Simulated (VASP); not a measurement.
A convergence study with VASP on Y (hcp): a few settings are varied, all else stays as given below, so the limit is that of these other settings. The cell's lengths are 1 % over those of the tabulated start and one atom is moved, so it is off equilibrium.

```
CELL_PARAMETERS angstrom
      1.84325    -3.19260     0.00000
      1.84325     3.19260     0.00000
      0.00000     0.00000     5.78730
ATOMIC_POSITIONS crystal
  Y  0.33333 0.66667 0.25000
  Y  0.68311 0.34977 0.75000
```

Level of theory: PBE GGA, VASP's PBE PAW potentials (set 64) (plane waves; VASP). The last row used: ADDGRID = .TRUE., 500 eV cut-off, 13×13×7 Γ-centred mesh, first-order Methfessel-Paxton smearing of 0.10 eV, potentials Y_sv.

| setting | E (eV/atom) | pressure (GPa) | largest force (eV/Å) | plane waves |
|---|---|---|---|---|
| ADDGRID = unset, ENCUT = 200, PREC = Low | -6.4099 | -2.01 | 0.066 | 451 |
| ADDGRID = unset, ENCUT = 200, PREC = Normal | -6.4098 | -2.00 | 0.065 | 451 |
| ADDGRID = .TRUE., ENCUT = 200, PREC = Normal | -6.4099 | -2.00 | 0.066 | 451 |
| ADDGRID = .TRUE., ENCUT = 200, PREC = Accurate | -6.4099 | -2.00 | 0.066 | 451 |
| ADDGRID = unset, ENCUT = 300, PREC = Low | -6.4215 | -1.62 | 0.064 | 813 |
| ADDGRID = unset, ENCUT = 300, PREC = Normal | -6.4214 | -1.61 | 0.064 | 813 |
| ADDGRID = .TRUE., ENCUT = 300, PREC = Normal | -6.4214 | -1.61 | 0.064 | 813 |
| ADDGRID = .TRUE., ENCUT = 300, PREC = Accurate | -6.4214 | -1.61 | 0.064 | 813 |
| ADDGRID = unset, ENCUT = 400, PREC = Low | -6.4236 | -1.47 | 0.065 | 1259 |
| ADDGRID = unset, ENCUT = 400, PREC = Normal | -6.4236 | -1.47 | 0.064 | 1259 |
| ADDGRID = .TRUE., ENCUT = 400, PREC = Normal | -6.4235 | -1.47 | 0.064 | 1259 |
| ADDGRID = .TRUE., ENCUT = 400, PREC = Accurate | -6.4235 | -1.47 | 0.064 | 1259 |
| ADDGRID = unset, ENCUT = 500, PREC = Low | -6.4237 | (withheld) | 0.065 | 1749 |
| ADDGRID = unset, ENCUT = 500, PREC = Normal | -6.4237 | -1.45 | 0.064 | 1749 |
| ADDGRID = .TRUE., ENCUT = 500, PREC = Normal | -6.4237 | -1.45 | 0.064 | 1749 |
| ADDGRID = .TRUE., ENCUT = 500, PREC = Accurate | -6.4237 | -1.45 | 0.064 | 1749 |

Q: Some entries are withheld; supply them.

A: 
- ADDGRID = unset, ENCUT = 500, PREC = Low, pressure (GPa): -1.46

Left out are rungs that failed or repeat a setting and relaxations that didn't move; long series are thinned to 24 rows.

The compound is Y in the hcp structure. The cell was not relaxed at this level, it is distorted from the ideal structure.
